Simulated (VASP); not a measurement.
A VASP calculation is set up with these files.

**INCAR**
```
SYSTEM = Sn
PREC = Accurate
ENCUT = 400
EDIFF = 1E-6
NELM = 100
ALGO = Normal
LREAL = .FALSE.
LASPH = .TRUE.
ISMEAR = 0
SIGMA = 0.05
GGA = PE
LMAXMIX = 4
LWAVE = .FALSE.
LCHARG = .FALSE.
ISIF = 2
```

### POSCAR
```
Sn
1
    0.0000000000     3.3093824555     3.3093834577
    3.3093929998     0.0000000000     3.3094312054
    3.3093504821     3.3093841701     0.0000000000
Sn
2
Direct
  0.0000000000   0.0000000000   0.0000000000
  0.2500000000   0.2500000000   0.2500000000
```

### KPOINTS
```
Automatic mesh
0
Gamma
5 5 5
0 0 0
```

POTCAR, in this order: Sn_d (PBE.64 set). Program: vasp_std.

Q: One choice in this input is risky. Which, and does it do harm here?

A: The risk: the lattice vectors carry noise near SYMPREC. Here it does no harm: the run (PBE GGA, plane waves, VASP's PBE PAW potentials (set 64)) converges to the same energy and pressure as with the safe setting.
File OSZICAR:
```
       N       E                     dE             d eps       ncg     rms          rms(c)
DAV:   1     0.193856395053E+03    0.19386E+03   -0.13312E+04   362   0.189E+03
DAV:   2     0.108808693703E+02   -0.18298E+03   -0.18147E+03   360   0.408E+02
DAV:   3    -0.709203963725E+01   -0.17973E+02   -0.17913E+02   426   0.139E+02
DAV:   4    -0.764575041638E+01   -0.55371E+00   -0.55326E+00   406   0.273E+01
DAV:   5    -0.766617039619E+01   -0.20420E-01   -0.20420E-01   476   0.465E+00    0.299E+00
DAV:   6    -0.763133979741E+01    0.34831E-01   -0.27240E-02   438   0.232E+00    0.176E+00
DAV:   7    -0.761479185002E+01    0.16548E-01   -0.48212E-02   398   0.247E+00    0.170E-01
DAV:   8    -0.761673237846E+01   -0.19405E-02   -0.52913E-03   380   0.931E-01    0.592E-02
DAV:   9    -0.761722255138E+01   -0.49017E-03   -0.71575E-04   422   0.168E-01    0.158E-02
DAV:  10    -0.761723497552E+01   -0.12424E-04   -0.34234E-05   422   0.559E-02    0.607E-03
DAV:  11    -0.761724003226E+01   -0.50567E-05   -0.95165E-06   294   0.185E-02    0.193E-03
DAV:  12    -0.761724023813E+01   -0.20588E-06   -0.29493E-07   258   0.630E-03
   1 F= -.76172402E+01 E0= -.76165212E+01  d E =-.143810E-02
```

The compound is Sn in the diamond structure, grey tin, stable below 13 °C. The cell was not relaxed at this level.
